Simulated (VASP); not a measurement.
Method: MS2 meta-GGA, VASP's PBE PAW potentials (set 64) (plane waves; VASP).

Input for VASP

**KPOINTS**
```
Automatic
0
Gamma
 4 4 6
```

### POSCAR
```
ZnF2
1.0
  4.7138815176   0.0000000000   0.0000000000
  0.0000000000   4.7138815176   0.0000000000
  0.0000000000   0.0000000000   3.1398455168
Zn F
2 4
direct
  1.0000000000   1.0000000000   0.0000000000
  0.5000000000   0.5000000000   0.5000000000
  0.3031691143   0.3031691143   0.0000000000
  0.8031691143   0.1968308857   0.5000000000
  0.1968308857   0.8031691143   0.5000000000
  0.6968308857   0.6968308857   1.0000000000
```

INCAR:
```
NELM=100
LCHARG=.False.
EDIFFG=-0.02   ! ionic stop
IBRION=2   ! conjugate gradients
LMAXMIX=4   ! l cut-off of mixed one-centre charges
LASPH=.True.   ! aspherical one-centre terms
EDIFF=1E-6
ENCUT=520   ! plane-wave cut-off (eV)
ALGO=Normal
SYSTEM=ZnF2
LMIXTAU=.True.
METAGGA=MS2
ISIF=3
PREC=Accurate
LWAVE=.False.
SIGMA=0.05   ! width (eV)
LREAL=.False.
ISMEAR=0   ! Gaussian
NSW=60   ! most ionic steps
```

POTCAR, in this order: Zn F (PBE.64 set). Program: vasp_std.

Output

### OUTCAR
```
 ion  position               nearest neighbor table
   1  0.000  0.000  0.000-   3 2.02   6 2.02   5 2.05   4 2.05   4 2.05   5 2.05
   2  0.500  0.500  0.500-   4 2.02   5 2.02   3 2.05   6 2.05   3 2.05   6 2.05
   3  0.303  0.303  0.000-   1 2.02   2 2.05   2 2.05
   4  0.803  0.197  0.500-   2 2.02   1 2.05   1 2.05
   5  0.197  0.803  0.500-   2 2.02   1 2.05   1 2.05
   6  0.697  0.697  0.000-   1 2.02   2 2.05   2 2.05
  LATTYP: Found a simple tetragonal cell.
 ALAT       =     4.7138815176
 C/A-ratio  =     0.6660849461
 Subroutine PRICEL returns:
 Original cell was already a primitive cell.
 Subroutine GETGRP returns: Found 16 space group operations
The static configuration has the point symmetry D_2h.
 The point group associated with its full space group is D_4h.
The dynamic configuration has the point symmetry D_2h.
 Subroutine INISYM returns: Found 16 space group operations
 Subroutine IBZKPT returns following result:
 Found     24 irreducible k-points:

 Following reciprocal coordinates:
            Coordinates               Weight
  0.000000  0.000000  0.000000      1.000000
  0.250000  0.000000  0.000000      4.000000
  0.500000  0.000000  0.000000      2.000000
  0.250000  0.250000  0.000000      4.000000
  0.500000  0.250000  0.000000      4.000000
  0.500000  0.500000  0.000000      1.000000
  0.000000  0.000000  0.166667      2.000000
  0.250000  0.000000  0.166667      8.000000
  0.500000  0.000000  0.166667      4.000000
  0.250000  0.250000  0.166667      8.000000
  0.500000  0.250000  0.166667      8.000000
  0.500000  0.500000  0.166667      2.000000
  0.000000  0.000000  0.333333      2.000000
  0.250000  0.000000  0.333333      8.000000
  0.500000  0.000000  0.333333      4.000000
  0.250000  0.250000  0.333333      8.000000
  0.500000  0.250000  0.333333      8.000000
  0.500000  0.500000  0.333333      2.000000
  0.000000  0.000000  0.500000      1.000000
  0.250000  0.000000  0.500000      4.000000
  0.500000  0.000000  0.500000      2.000000
  0.250000  0.250000  0.500000      4.000000
  0.500000  0.250000  0.500000      4.000000
  0.500000  0.500000  0.500000      1.000000
   k-points           NKPTS =     24   k-points in BZ     NKDIM =     24   number of bands    NBANDS=     31
   number of dos      NEDOS =    301   number of ions     NIONS =      6
   total plane-waves  NPLWV =  31104
   dimension x,y,z NGX =    36 NGY =   36 NGZ =   24
   dimension x,y,z NGXF=    72 NGYF=   72 NGZF=   48
   ions per type =               2   4
   PREC   = accura    normal or accurate (medium, high low for compatibility)
   ISTART =      0    job   : 0-new  1-cont  2-samecut
   ICHARG =      2    charge: 1-file 2-atom 10-const
   ISPIN  =      1    spin polarized calculation?
   LNONCOLLINEAR =      F non collinear calculations
   LSORBIT =      F    spin-orbit coupling
   INIWAV =      1    electr: 0-lowe 1-rand  2-diag
   ENCUT  =  520.0 eV  38.22 Ry    6.18 a.u.   8.76  8.76  5.84*2*pi/ulx,y,z
   NELM   =    100;   NELMIN=  2; NELMDL= -5     # of ELM steps
   EDIFF  = 0.1E-05   stopping-criterion for ELM
   LREAL  =      F    real-space projection
   NLSPLINE    = F    spline interpolate recip. space projectors
   LMAXMIX     =    4 max onsite mixed and CHGCAR
   VOSKOWN=      0    Vosko Wilk Nusair interpolation
   EDIFFG = -.2E-01   stopping-criterion for IOM
   NSW    =     60    number of steps for IOM
   NBLOCK =      1;   KBLOCK =     60    inner block; outer block
   IBRION =      2    ionic relax: 0-MD 1-quasi-New 2-CG
   NFREE  =      1    steps in history (QN), initial steepest desc. (CG)
   ISIF   =      3    stress and relaxation
   ISYM   =      2    0-nonsym 1-usesym 2-fastsym
   TEIN   =    0.0    initial temperature
   TEBEG  =    0.0;   TEEND  =   0.0 temperature during run
...
```

**OSZICAR**
```
       N       E                     dE             d eps       ncg     rms          rms(c)
DAV:   1     0.554325191221E+03    0.55433E+03   -0.26416E+04  1496   0.218E+03
DAV:   2     0.864929998058E+01   -0.54568E+03   -0.52337E+03  1674   0.514E+02
DAV:   3    -0.544272322907E+02   -0.63077E+02   -0.62719E+02  1719   0.192E+02
DAV:   4    -0.555489095508E+02   -0.11217E+01   -0.11207E+01  1684   0.272E+01
DAV:   5    -0.555578805236E+02   -0.89710E-02   -0.89703E-02  1740   0.240E+00    0.128E+01
DAV:   6    -0.414356406341E+02    0.14122E+02   -0.99690E+00  1850   0.627E+01    0.101E+01
DAV:   7    -0.423675157726E+02   -0.93188E+00   -0.20507E+01  1530   0.448E+01    0.770E+00
DAV:   8    -0.412363413046E+02    0.11312E+01   -0.13094E+01  2184   0.538E+01    0.373E+00
DAV:   9    -0.382100780844E+02    0.30263E+01   -0.56869E+00  1992   0.346E+01    0.140E+00
DAV:  10    -0.363649867926E+02    0.18451E+01   -0.82503E-01  1663   0.101E+01    0.449E-01
DAV:  11    -0.363646288970E+02    0.35790E-03   -0.93313E-03  1677   0.866E-01    0.328E-01
DAV:  12    -0.363532525820E+02    0.11376E-01   -0.11069E-02  1924   0.303E+00    0.307E-01
DAV:  13    -0.363544628735E+02   -0.12103E-02   -0.32435E-03  2122   0.106E+00    0.229E-01
DAV:  14    -0.363524509361E+02    0.20119E-02   -0.67230E-03  1544   0.822E-01    0.568E-02
DAV:  15    -0.363528370726E+02   -0.38614E-03   -0.44167E-04  1761   0.311E-01    0.469E-02
DAV:  16    -0.363526938378E+02    0.14323E-03   -0.34763E-05  1679   0.607E-02    0.433E-02
DAV:  17    -0.363529894488E+02   -0.29561E-03   -0.74933E-05  1618   0.980E-02    0.244E-02
DAV:  18    -0.363529846652E+02    0.47836E-05   -0.17596E-05  1726   0.505E-02    0.188E-02
DAV:  19    -0.363530408078E+02   -0.56143E-04   -0.87773E-06  1618   0.444E-02    0.137E-02
DAV:  20    -0.363531027730E+02   -0.61965E-04   -0.66095E-06  1691   0.437E-02    0.580E-03
DAV:  21    -0.363531412326E+02   -0.38460E-04   -0.26217E-06  1104   0.174E-02    0.293E-03
DAV:  22    -0.363531424173E+02   -0.11847E-05   -0.36398E-07   828   0.104E-02    0.185E-03
DAV:  23    -0.363531481925E+02   -0.57752E-05   -0.23499E-07   814   0.647E-03    0.235E-03
DAV:  24    -0.363531347659E+02    0.13427E-04   -0.27950E-07   828   0.174E-02    0.916E-04
DAV:  25    -0.363531287229E+02    0.60429E-05   -0.10283E-07   821   0.733E-03    0.334E-04
DAV:  26    -0.363531307853E+02   -0.20624E-05   -0.57195E-08   828   0.301E-03    0.371E-04
DAV:  27    -0.363531300170E+02    0.76829E-06   -0.14278E-08   786   0.124E-03
   1 F= -.36353130E+02 E0= -.36353130E+02  d E =-.363531E+02
       N       E                     dE             d eps       ncg     rms          rms(c)
DAV:   1    -0.363574988128E+02   -0.43680E-02   -0.10823E-01  1717   0.401E+00    0.508E-01
DAV:   2    -0.363524595809E+02    0.50392E-02   -0.16222E-02  1556   0.136E+00    0.168E-01
DAV:   3    -0.363522410646E+02    0.21852E-03   -0.12398E-03  2062   0.713E-01    0.859E-02
DAV:   4    -0.363523246181E+02   -0.83553E-04   -0.12206E-03  2032   0.572E-01    0.485E-02
DAV:   5    -0.363526323917E+02   -0.30777E-03   -0.97964E-04  1616   0.390E-01    0.937E-03
DAV:   6    -0.363526986878E+02   -0.66296E-04   -0.85637E-05  1502   0.890E-02    0.962E-03
DAV:   7    -0.363527146586E+02   -0.15971E-04   -0.12418E-05  1586   0.350E-02    0.336E-03
DAV:   8    -0.363527326681E+02   -0.18010E-04   -0.10925E-05  1512   0.353E-02    0.262E-03
DAV:   9    -0.363527247489E+02    0.79192E-05   -0.15052E-06   961   0.139E-02    0.141E-03
DAV:  10    -0.363527210349E+02    0.37140E-05   -0.17502E-07   772   0.509E-03    0.922E-04
DAV:  11    -0.363527168399E+02    0.41950E-05   -0.85711E-08   772   0.478E-03    0.279E-04
DAV:  12    -0.363527163560E+02    0.48389E-06   -0.40766E-08   751   0.334E-03
   2 F= -.36352716E+02 E0= -.36352716E+02  d E =0.413661E-03
       N       E                     dE             d eps       ncg     rms          rms(c)
DAV:   1    -0.363529144517E+02   -0.19761E-03   -0.50303E-03  1717   0.862E-01    0.110E-01
DAV:   2    -0.363524392739E+02    0.47518E-03   -0.75542E-04  1548   0.294E-01    0.363E-02
DAV:   3    -0.363524531106E+02   -0.13837E-04   -0.57458E-05  2061   0.153E-01    0.185E-02
DAV:   4    -0.363525691619E+02   -0.11605E-03   -0.55641E-05  2032   0.123E-01    0.105E-02
DAV:   5    -0.363525684267E+02    0.73520E-06   -0.43973E-05  1648   0.833E-02    0.202E-03
DAV:   6    -0.363525702147E+02   -0.17879E-05   -0.39584E-06  1342   0.191E-02    0.203E-03
DAV:   7    -0.363525758901E+02   -0.56755E-05   -0.55716E-07   940   0.901E-03    0.947E-04
DAV:   8    -0.363525765497E+02   -0.65956E-06   -0.33792E-07   912   0.136E-02
   3 F= -.36352577E+02 E0= -.36352577E+02  d E =0.553467E-03
       N       E                     dE             d eps       ncg     rms          rms(c)
DAV:   1    -0.363533405474E+02   -0.76466E-03   -0.62493E-02  1502   0.200E+00    0.223E-01
DAV:   2    -0.363530111833E+02    0.32936E-03   -0.35558E-03  1621   0.614E-01    0.128E-01
DAV:   3    -0.363529910548E+02    0.20128E-04   -0.77318E-04  1645   0.298E-01    0.368E-02
DAV:   4    -0.363529527012E+02    0.38354E-04   -0.45094E-04  1488   0.214E-01    0.929E-03
DAV:   5    -0.363529879424E+02   -0.35241E-04   -0.15442E-04  1502   0.130E-01    0.598E-03
DAV:   6    -0.363529966940E+02   -0.87516E-05   -0.14976E-05  1641   0.410E-02    0.343E-03
DAV:   7    -0.363529890258E+02    0.76682E-05   -0.83875E-06  1586   0.346E-02    0.193E-03
DAV:   8    -0.363529806401E+02    0.83857E-05   -0.27525E-06  1192   0.191E-02    0.439E-04
DAV:   9    -0.363529819408E+02   -0.13007E-05   -0.38973E-07   744   0.886E-03    0.385E-04
DAV:  10    -0.363529819671E+02   -0.26276E-07   -0.76322E-08   744   0.427E-03
   4 F= -.36352982E+02 E0= -.36352982E+02  d E =-.405417E-03
```

OUTCAR:
```
------------------------ aborting loop because EDIFF is reached ----------------------------------------
  FORCE on cell =-STRESS in cart. coord.  units (eV):
  Direction    XX          YY          ZZ          XY          YZ          ZX
  --------------------------------------------------------------------------------------
  Total       -0.0117413     -0.0117413     -0.0536716      0.0000000      0.0000000      0.0000000
  in kB       -0.2689092     -0.2689092     -1.2292299      0.0000000      0.0000000      0.0000000
  external PRESSURE =      -0.5890161 kB  Pullay stress =       0.0000000 kB
  volume of cell :       69.96
      direct lattice vectors                 reciprocal lattice vectors
     4.724079678  0.000000000  0.000000000     0.211681442 -0.000000000  0.000000000
     0.000000000  4.724079678  0.000000000    -0.000000000  0.211681442  0.000000000
     0.000000000  0.000000000  3.134640719     0.000000000  0.000000000  0.319015827
 POSITION                                       TOTAL-FORCE (eV/Angst)
 -----------------------------------------------------------------------------------
      0.00000      0.00000      0.00000         0.000000     -0.000000      0.000000
      2.36204      2.36204      1.56732        -0.000000     -0.000000      0.000000
      1.43318      1.43318      3.13464        -0.000350     -0.000350      0.000000
      3.79522      0.92886      1.56732        -0.000350      0.000350     -0.000000
      0.92886      3.79522      1.56732         0.000350     -0.000350      0.000000
      3.29090      3.29090      0.00000         0.000350      0.000350     -0.000000
 -----------------------------------------------------------------------------------
    total drift:                                0.000000      0.000000      0.000000
  FREE ENERGIE OF THE ION-ELECTRON SYSTEM (eV)
  ---------------------------------------------------
  free  energy   TOTEN  =       -36.3529819671 eV

  energy  without entropy=      -36.3529819671  energy(sigma->0) =      -36.35298197

 reached required accuracy - stopping structural energy minimisation
```
(Selected blocks of OUTCAR.)

File CONTCAR:
```
ZnF2
   1.00000000000000
     4.7240796780702219    0.0000000000000000    0.0000000000000000
     0.0000000000000000    4.7240796780702219    0.0000000000000000
     0.0000000000000000    0.0000000000000000    3.1346407186128760
  Zn              F
     2     4
Direct
     0.0000000000000000    0.0000000000000000    0.0000000000000000
     0.5000000000000000    0.5000000000000000    0.5000000000000000
     0.3033785001994899    0.3033785001994899    1.0000000000000000
     0.8033785001994899    0.1966214998005101    0.5000000000000000
     0.1966214998005101    0.8033785001994899    0.5000000000000000
     0.6966214998005101    0.6966214998005101    0.0000000000000000
```

The compound is ZnF2 in the rutile structure. This run relaxes it. Symmetry was kept, so distortions that lower it aren't found.
